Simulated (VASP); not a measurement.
# MoSeS in VASP: single point with PBEsol

Aim: the single point of MoSeS with PBEsol.

Everything below comes from runs of VASP 6.6.1. Logs are shortened: lines on timing, memory, paths and dates and some standing lists are left out, and cuts for length are marked.

### Step 1. The cell of the first run

The cell holds a sheet with vacuum, 3 atoms: a = 3.176 Å, b = 3.176 Å, c = 19.236 Å, α = 90.00°, β = 90.00°, γ = 120.00°.

### Step 2. Single point, PBEsol, non-collinear spin, zero start, spin-orbit coupling

Input file INCAR:

```
SYSTEM = MoSeS
ALGO     = Normal         ! electronic algorithm
DIPOL    = 0.5 0.5 0.499
EDIFF    = 1E-6           ! SCF threshold, eV
ENCUT    = 400            ! plane-wave cutoff, eV
GGA      = PS             ! functional
GGA_COMPAT= .FALSE.      
IDIPOL   = 3            
ISIF     = 2              ! what is computed and relaxed
ISMEAR   = 0              ! smearing method
LASPH    = .TRUE.         ! aspherical terms in the spheres
LCHARG   = .TRUE.         ! write CHGCAR
LDIPOL   = .TRUE.       
LMAXMIX  = 4              ! l up to which the mixer works
LORBIT   = 11             ! projections on sites
LORBMOM  = .TRUE.       
LREAL    = .FALSE.        ! projectors in reciprocal space
LSORBIT  = .TRUE.         ! spin-orbit coupling
LVACPOTAV= .TRUE.       
LVHAR    = .TRUE.       
LWAVE    = .FALSE.        ! write WAVECAR
MAGMOM   = 0 0 0 0 0 0 0 0 0 ! initial moments
NBANDS   = 39             ! bands
NELM     = 200            ! most SCF steps
NELMDL   = -8           
PREC     = Accurate       ! precision mode
SIGMA    = 0.03           ! smearing width, eV
```

Input file KPOINTS:

```
k-points
0
G
  12 12 1
  0 0 0
```

Input file POSCAR:

```
MoSeS
1.0
    3.1756146190      0.0000000000      0.0000000000
   -1.5878073095      2.7501629327      0.0000000000
    0.0000000000      0.0000000000     19.2356545159
S Mo Se
1 1 1
Direct
    0.6666666667      0.3333333333      0.4158943484
    0.3333333333      0.6666666667      0.4955057058
    0.6666666667      0.3333333333      0.5841056516
```

Potentials or basis: VASP PAW PBE potentials, release 64 (S, Mo_sv, Se).

Launch:

```console
$ cat potpaw_PBE.64/S/POTCAR potpaw_PBE.64/Mo_sv/POTCAR potpaw_PBE.64/Se/POTCAR > POTCAR
$ mpirun -np 1 vasp_ncl > vasp.out
```

OUTCAR:

```text
SYSTEM = MoSeS
   EDIFF = 1E-6
   ENCUT = 400
   GGA = PS
   ISIF = 2
   ISMEAR = 0
   LASPH = .TRUE.
   LORBIT = 11
   LREAL = .FALSE.
   LSORBIT = .TRUE.
   NELM = 200
   NELMDL = -8
   PREC = Accurate

 ion  position               nearest neighbor table
   1  0.667  0.333  0.416-   2 2.39   2 2.39   2 2.39
   2  0.333  0.667  0.496-   1 2.39   1 2.39   1 2.39   3 2.50   3 2.50   3 2.50
   3  0.667  0.333  0.584-   2 2.50   2 2.50   2 2.50

  LATTYP: Found a hexagonal cell.
 ALAT       =     3.1756146190
 C/A-ratio  =     6.0573012861

  Lattice vectors:

 A1 = (   3.1756146190,   0.0000000000,   0.0000000000)
 A2 = (  -1.5878073095,   2.7501629327,   0.0000000000)
 A3 = (   0.0000000000,   0.0000000000,  19.2356545159)

Analysis of symmetry for initial positions (statically):
=====================================================================
 Subroutine PRICEL returns:
 Original cell was already a primitive cell.

 Routine SETGRP: Setting up the symmetry group for a
 hexagonal supercell.

 Subroutine GETGRP returns: Found  6 space group operations
 (whereof  6 operations were pure point group operations)
 out of a pool of 24 trial point group operations.

The static configuration has the point symmetry C_3v.

Analysis of symmetry for dynamics (positions and initial velocities):
=====================================================================
 Subroutine PRICEL returns:
 Original cell was already a primitive cell.

 Routine SETGRP: Setting up the symmetry group for a
 hexagonal supercell.

 Subroutine GETGRP returns: Found  6 space group operations
 (whereof  6 operations were pure point group operations)
 out of a pool of 24 trial point group operations.

The dynamic configuration has the point symmetry C_3v.

Analysis of structural, dynamic, and magnetic symmetry:
=====================================================================
 Subroutine PRICEL returns:
 Original cell was already a primitive cell.

 Routine SETGRP: Setting up the symmetry group for a
 hexagonal supercell.

 Subroutine GETGRP returns: Found  6 space group operations
 (whereof  6 operations were pure point group operations)
 out of a pool of 24 trial point group operations.

The overall configuration has the point symmetry C_3v.

 Subroutine INISYM returns: Found  6 space group operations
 (whereof  6 operations are pure point group operations),
 and found     1 'primitive' translations

----------------------------------------------------------------------------------------

                                     Primitive cell

  volume of cell :     167.9938

  direct lattice vectors                    reciprocal lattice vectors
     3.175614619  0.000000000  0.000000000     0.314899671  0.181807410  0.000000000
    -1.587807310  2.750162933  0.000000000     0.000000000  0.363614820  0.000000000
     0.000000000  0.000000000 19.235654516     0.000000000  0.000000000  0.051986794

  length of vectors
     3.175614619  3.175614619 19.235654516     0.363614820  0.363614820  0.051986794

  position of ions in fractional coordinates (direct lattice)
     0.666666667  0.333333333  0.415894348
     0.333333333  0.666666667  0.495505706
     0.666666667  0.333333333  0.584105652

  ion indices of the primitive-cell ions
   primitive index   ion index
                 1           1
                 2           2
                 3           3

----------------------------------------------------------------------------------------

 KPOINTS: k-points

Automatic generation of k-mesh.
 Grid dimensions read from file:
 generate k-points for:   12   12    1

 Generating k-lattice:

  Cartesian coordinates                     Fractional coordinates (reciprocal lattice)
[... 101 lines left out ...]

 number of electron      26.0000001 magnetization      -0.0000000     -0.0000000     -0.0000000

 number of electron      26.0000001 magnetization      -0.0000000     -0.0000000      0.0000000

 dipolmoment           0.000000      0.000000     -0.034436 electrons x Angstroem

 Free energy of the ion-electron system (eV)
  ---------------------------------------------------
  ext. energy  EPLUGINS =         0.00000000
  ---------------------------------------------------
  free energy    TOTEN  =       -22.59077524 eV

  energy without entropy =      -22.59077524  energy(sigma->0) =      -22.59077524

 E-fermi :  -1.1909     XC(G=0):  -4.1414

 val. band max:       -1.5054838460   @ k =   0.3333   0.3333   0.0000
 cond. band min:       0.1268895886   @ k =   0.1667   0.1667   0.0000
 fundamental gap:      1.6323734346
 Fermi energy:        -1.1908665081

 k-point     1 :       0.0000    0.0000    0.0000
  band No.  band energies     occupation
      1     -62.2235      1.00000
      2     -62.2235      1.00000
      3     -37.9162      1.00000
      4     -37.9162      1.00000
      5     -35.5796      1.00000
      6     -35.5796      1.00000
[... 973 lines left out ...]
     37       6.2912      0.00000
     38       6.2955      0.00000

 [... further k-points ...]

 [bands above 38 left out]

------------------------ aborting loop because EDIFF is reached ----------------------------------------

  FORCE on cell =-STRESS in cart. coord.  units (eV):
  Direction    XX          YY          ZZ          XY          YZ          ZX
  --------------------------------------------------------------------------------------
  -------------------------------------------------------------------------------------
  Total        0.8085323      0.8085323      0.1781540      0.0000000      0.0000000      0.0000000
  in kB        7.7110723      7.7110723      1.6990769      0.0000000      0.0000000      0.0000000
  external PRESSURE =       5.7070738 kB  Pullay stress =       0.0000000 kB

 VOLUME and BASIS-vectors are now :
 -----------------------------------------------------------------------------
  energy-cutoff  :      400.00
  volume of cell :      167.99
      direct lattice vectors                 reciprocal lattice vectors
     3.175614619  0.000000000  0.000000000     0.314899671  0.181807410  0.000000000
    -1.587807310  2.750162933  0.000000000     0.000000000  0.363614820  0.000000000
     0.000000000  0.000000000 19.235654516     0.000000000  0.000000000  0.051986794

 POSITION                                       TOTAL-FORCE (eV/Angst)
 -----------------------------------------------------------------------------------
      1.58781      0.91672      8.00000         0.000000      0.000000     -0.061156
     -0.00000      1.83344      9.53138        -0.000000      0.000000     -0.056123
      1.58781      0.91672     11.23565         0.000000      0.000000      0.117279
 -----------------------------------------------------------------------------------
    total drift:                                0.000000     -0.000000      0.000701

  FREE ENERGIE OF THE ION-ELECTRON SYSTEM (eV)
  ---------------------------------------------------
  free  energy   TOTEN  =       -22.5907752352 eV

  energy  without entropy=      -22.5907752352  energy(sigma->0) =      -22.59077524

 vacuum level on the upper side and lower side of the slab         3.690         4.403

 orbital moment (x)

 # of ion     p       d       tot
 ----------------------------------------
  1         0.000   0.000   0.000
  2        -0.000   0.000   0.000
  3        -0.000   0.000   0.000
 ----------------------------------------
           -0.000   0.000   0.000

 orbital moment (y)

 # of ion     p       d       tot
 ----------------------------------------
  1        -0.000   0.000  -0.000
  2        -0.000  -0.000  -0.000
  3         0.000  -0.000   0.000
 ----------------------------------------
           -0.000  -0.000  -0.000

 orbital moment (z)

 # of ion     p       d       tot
 ----------------------------------------
  1         0.000   0.000   0.000
  2         0.000   0.000   0.000
  3         0.000   0.000   0.000
 ----------------------------------------
            0.000   0.000   0.000

 Spin-Orbit-Coupling matrix elements

 Ion:    1  E_soc:     -0.0022272
 l=   1
     0.0000000    -0.0003610    -0.0003916
    -0.0003610     0.0000000    -0.0003610
    -0.0003916    -0.0003610     0.0000000
 l=   2
     0.0000000     0.0000000     0.0000000     0.0000000     0.0000000
     0.0000000     0.0000000     0.0000000     0.0000000     0.0000000
     0.0000000     0.0000000     0.0000000     0.0000000     0.0000000
     0.0000000     0.0000000     0.0000000     0.0000000     0.0000000
     0.0000000     0.0000000     0.0000000     0.0000000     0.0000000
 l=   3
     0.0000000     0.0000000     0.0000000     0.0000000     0.0000000     0.0000000     0.0000000
     0.0000000     0.0000000     0.0000000     0.0000000     0.0000000     0.0000000     0.0000000
     0.0000000     0.0000000     0.0000000     0.0000000     0.0000000     0.0000000     0.0000000
     0.0000000     0.0000000     0.0000000     0.0000000     0.0000000     0.0000000     0.0000000
[... 29 lines left out ...]
 l=   2
     0.0000000     0.0000007     0.0000000     0.0000007    -0.0000068
     0.0000007     0.0000000    -0.0000007     0.0000086     0.0000007
     0.0000000    -0.0000007     0.0000000    -0.0000007     0.0000000
     0.0000007     0.0000086    -0.0000007     0.0000000     0.0000007
    -0.0000068     0.0000007     0.0000000     0.0000007     0.0000000
 l=   3
     0.0000000     0.0000000     0.0000000     0.0000000     0.0000000     0.0000000     0.0000000
     0.0000000     0.0000000     0.0000000     0.0000000     0.0000000     0.0000000     0.0000000
     0.0000000     0.0000000     0.0000000     0.0000000     0.0000000     0.0000000     0.0000000
     0.0000000     0.0000000     0.0000000     0.0000000     0.0000000     0.0000000     0.0000000
     0.0000000     0.0000000     0.0000000     0.0000000     0.0000000     0.0000000     0.0000000
     0.0000000     0.0000000     0.0000000     0.0000000     0.0000000     0.0000000     0.0000000
     0.0000000     0.0000000     0.0000000     0.0000000     0.0000000     0.0000000     0.0000000

 total charge

# of ion       s       p       d       tot
------------------------------------------
    1        1.355   2.329   0.000   3.684
    2        2.293   6.220   4.005  12.518
    3        1.481   2.342   0.070   3.893
--------------------------------------------------
tot          5.129  10.891   4.075  20.095

 magnetization (x)

# of ion       s       p       d       tot
------------------------------------------
    1        0.000  -0.000   0.000  -0.000
    2        0.000   0.000   0.000   0.000
    3        0.000   0.000   0.000   0.000
--------------------------------------------------
tot          0.000  -0.000   0.000  -0.000

 magnetization (y)

# of ion       s       p       d       tot
------------------------------------------
    1        0.000   0.000   0.000   0.000
    2        0.000  -0.000   0.000  -0.000
    3        0.000   0.000   0.000   0.000
--------------------------------------------------
tot          0.000  -0.000   0.000  -0.000

 magnetization (z)

# of ion       s       p       d       tot
------------------------------------------
    1        0.000   0.000   0.000   0.000
    2       -0.000   0.000  -0.000  -0.000
    3       -0.000   0.000   0.000  -0.000
--------------------------------------------------
tot         -0.000   0.000  -0.000  -0.000
```

Wall time 16 min (1 thread of Oxide Virtual Turin-like, shared host); peak memory 0.6 GiB.

What came out:

- Free energy: -22.5908 eV
- Largest force: 0.117 eV/Å
- Net moment: 0.00 μB per cell
- Valence electrons inside the program's atomic spheres: S 3.68; Mo 12.52; Se 3.89

Forces in eV/Å, atoms in the order of the input:
```
S    0.000  0.000 -0.061
Mo   0.000  0.000 -0.056
Se   0.000  0.000  0.117
```

Moments on the atoms (μB; x, y, z):
```
S   0.00 0.00 0.00
Mo  0.00 0.00 0.00
Se  0.00 0.00 0.00
```

Caveat: the PAW data sets were made with another functional, which shifts forces and pressure a little.
